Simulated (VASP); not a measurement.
All values below come from PBE GGA, VASP's PBE PAW potentials (set 64) (plane waves; VASP 6.6.1).

Input for VASP

**POSCAR**
```
CeO2
5.461220
  0.0000000000   0.4950000268   0.4950000268
  0.5000000271  -0.0050000003   0.5000000271
  0.5000000271   0.5000000271  -0.0050000003
Ce O
1 2
Cart
  0.0000000000   0.0000000000   0.0000000000
  0.2500000135   0.2475000134   0.2475000134
  0.7500000406   0.7425000402   0.7425000402
```

**KPOINTS**
```
Automatic
0
gamma
 6 6 6
0 0 0
```

**INCAR**
```
SYSTEM = CeO2
PREC = Accurate
ENCUT = 600
EDIFF = 1E-7
NELM = 100
ALGO = Normal
LREAL = .FALSE.
LASPH = .TRUE.
ISMEAR = 0
SIGMA = 0.05
GGA = PE
LMAXMIX = 6
LWAVE = .FALSE.
LCHARG = .FALSE.
ISIF = 2
```

POTCAR, in this order: Ce O (PBE.64 set). Program: vasp_std.

The run wrote:

OSZICAR:
```
       N       E                     dE             d eps       ncg     rms          rms(c)
DAV:   1     0.242937295842E+03    0.24294E+03   -0.12800E+04  1480   0.221E+03
DAV:   2     0.123093639534E+02   -0.23063E+03   -0.22033E+03  2200   0.320E+02
DAV:   3    -0.298965465284E+02   -0.42206E+02   -0.37552E+02  1920   0.156E+02
DAV:   4    -0.317227615436E+02   -0.18262E+01   -0.18259E+01  2048   0.358E+01
DAV:   5    -0.318289070005E+02   -0.10615E+00   -0.10614E+00  2640   0.783E+00    0.292E+01
DAV:   6    -0.299118514432E+02    0.19171E+01   -0.97927E+01  2216   0.594E+01    0.289E+01
DAV:   7    -0.284068577528E+02    0.15050E+01   -0.20519E+02  2272   0.133E+02    0.208E+01
DAV:   8    -0.277372704796E+02    0.66959E+00   -0.39287E+00  1768   0.215E+01    0.140E+01
DAV:   9    -0.263366598749E+02    0.14006E+01   -0.65717E+00  2224   0.213E+01    0.208E+00
DAV:  10    -0.262939913388E+02    0.42669E-01   -0.25081E-01  2568   0.442E+00    0.146E+00
DAV:  11    -0.262660331281E+02    0.27958E-01   -0.47592E-02  2152   0.211E+00    0.122E+00
DAV:  12    -0.262345268564E+02    0.31506E-01   -0.11755E-01  2136   0.315E+00    0.646E-01
DAV:  13    -0.262361821158E+02   -0.16553E-02   -0.12111E-01  2312   0.323E+00    0.794E-01
DAV:  14    -0.262326697084E+02    0.35124E-02   -0.64537E-02  2264   0.238E+00    0.252E-01
DAV:  15    -0.262323412147E+02    0.32849E-03   -0.50073E-03  2240   0.680E-01    0.547E-02
DAV:  16    -0.262323380731E+02    0.31416E-05   -0.62718E-04  2096   0.252E-01    0.444E-02
DAV:  17    -0.262323376070E+02    0.46609E-06   -0.40072E-04  2192   0.199E-01    0.273E-02
DAV:  18    -0.262323309272E+02    0.66798E-05   -0.23024E-05  2568   0.442E-02    0.159E-02
DAV:  19    -0.262323271535E+02    0.37737E-05   -0.20637E-05  2232   0.415E-02    0.376E-03
DAV:  20    -0.262323265868E+02    0.56666E-06   -0.24858E-06  2336   0.152E-02    0.290E-03
DAV:  21    -0.262323266011E+02   -0.14234E-07   -0.62954E-08  1080   0.210E-03
   1 F= -.26232327E+02 E0= -.26232327E+02  d E =-.516988E-11
```

OUTCAR:
```
------------------------ aborting loop because EDIFF is reached ----------------------------------------
  FORCE on cell =-STRESS in cart. coord.  units (eV):
  Direction    XX          YY          ZZ          XY          YZ          ZX
  --------------------------------------------------------------------------------------
  Total        0.0541237      0.0679656      0.0679656     -0.0000000      0.2574508      0.0000000
  in kB        2.1297676      2.6744491      2.6744491     -0.0000000     10.1306921      0.0000000
  external PRESSURE =       2.4928886 kB  Pullay stress =       0.0000000 kB
  volume of cell :       40.72
      direct lattice vectors                 reciprocal lattice vectors
     0.000000000  2.703304046  2.703304046    -0.183109259  0.184958847  0.184958847
     2.730610148 -0.027306101  2.730610148     0.183109259 -0.181296296  0.181296296
     2.730610148  2.730610148 -0.027306101     0.183109259  0.181296296 -0.181296296
 POSITION                                       TOTAL-FORCE (eV/Angst)
 -----------------------------------------------------------------------------------
      0.00000      0.00000      0.00000        -0.000000      0.000000      0.000000
      1.36531      1.35165      1.35165         0.021009     -0.000000     -0.000000
      4.09592      4.05496      4.05496        -0.021009     -0.000000      0.000000
 -----------------------------------------------------------------------------------
    total drift:                                0.000000     -0.000000      0.000000
  FREE ENERGIE OF THE ION-ELECTRON SYSTEM (eV)
  ---------------------------------------------------
  free  energy   TOTEN  =       -26.2323266011 eV

  energy  without entropy=      -26.2323266011  energy(sigma->0) =      -26.23232660
```
(Selected blocks of OUTCAR.)

The compound is CeO2 in the fluorite structure. This cell was strained or had an atom moved on purpose. The run is not spin-polarised, so no magnetic state was tried.
